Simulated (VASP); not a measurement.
Sn (beta): the cohesive energy from VASP (plane waves, PAW) at several levels of theory. Atoms are spin-polarised in a large box without symmetry, with the spin fixed by Hund's rule, and aren't in the lowest state of each functional: the two 5p electrons of Sn are spread evenly over the three 5p orbitals. Spin-orbit coupling is left out, though it lowers the free Sn atom markedly. Both make the cohesive energies too high, so PBE's close match with measurement is partly luck. No zero-point energy is added.

```csv
level,cohesive energy (eV/atom),error against measurement
LDA,4.01,+27.7 %
PBE,3.14,+0.1 %
```

Measured: 3.14 eV/atom at 0 K (as given by Kittel, Introduction to Solid State Physics (2005); 0 K, 1 atm; zero-point vibration energy not added).

The cell of the LDA run:

Sn is taken in the tetragonal space group I4₁/amd, origin choice 1 (No. 141), Pearson symbol tI4. Cell: a = 5.7795 Å, b = 5.7795 Å, c = 3.1363 Å, α = 90.00°, β = 90.00°, γ = 90.00°. Sn on 4a sees 6 Sn at 2.994–3.136 Å. (Neighbours: up to the widest gap in distance over summed covalent radii, below 1.35, at either atom.)
(The calculation used a cell of 2 atoms; values per cell refer to that cell.)

Only levels that ran to the end are used. Left out are those held back, those with too coarse a band path, GW runs whose mesh misses a band edge, hybrids' fits of cells that aren't cubic and levels without matching references; a question may draw on a part of the rest.

The compound is Sn in the beta structure.
